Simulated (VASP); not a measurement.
Input:

```xyz
4
Lattice="0.0000 3.6874 3.6874 3.6874 0.0000 3.6874 3.6874 3.6874 0.0000" Properties=species:S:1:pos:R:3 pbc="T T T"
Ce     0.0000     0.0000     0.0000
Mg     5.5311     5.5311     5.5311
Mg     1.8437     1.8437     1.8437
Mg     3.6874     3.6874     3.6874
```

Level of theory: LDA (Ceperley-Alder, Perdew-Zunger), VASP's LDA PAW potentials (set 64) (plane waves; VASP 6.6.1). Run with 300 eV cut-off, 5×5×5 Γ-centred mesh, Gaussian smearing of 0.20 eV, potentials Ce Mg.

At this cut-off the stress carries a Pulay error, which pulls relaxed volumes low. Energy and stress use the plane-wave basis of the starting cell. The run has a spin-polarised start.

Task: The ions, cell shape and volume are relaxed. Which structure does the run end with?

Result: 
```xyz
4
Lattice="0.0000 3.5899 3.5899 3.5899 0.0000 3.5899 3.5899 3.5899 0.0000" Properties=species:S:1:pos:R:3 pbc="T T T"
Ce     0.0000     0.0000     0.0000
Mg     5.3848     5.3848     5.3848
Mg     1.7949     1.7949     1.7949
Mg     3.5899     3.5899     3.5899
```
Space group Fm-3m (225), at a tolerance of 0.03 Å. The cell ends with 0.00 μB, on the sites -0.01 0.00 0.00 0.00 μB.

Task: How do energy and volume change from the first to the last step?

Result: The energy (σ→0) changes by -11.5 meV/atom and the volume by -7.7 %, in 9 ionic steps.

The structure comes from a computed database's CeMg3 entry; how it stands against other phases isn't given here. This run relaxes it. Symmetry was kept, so distortions that lower it aren't found. The k-mesh is coarse (spacing up to 0.30 per Å, 2π included), so the numbers may not be converged in it. The run is one of a series of settings (EDIFFG = -0.01, IBRION = 2, ISIF = 3, NSW = 50 against the base run), some of them coarse on purpose. VASP warned that the highest band is occupied, so more bands are needed.
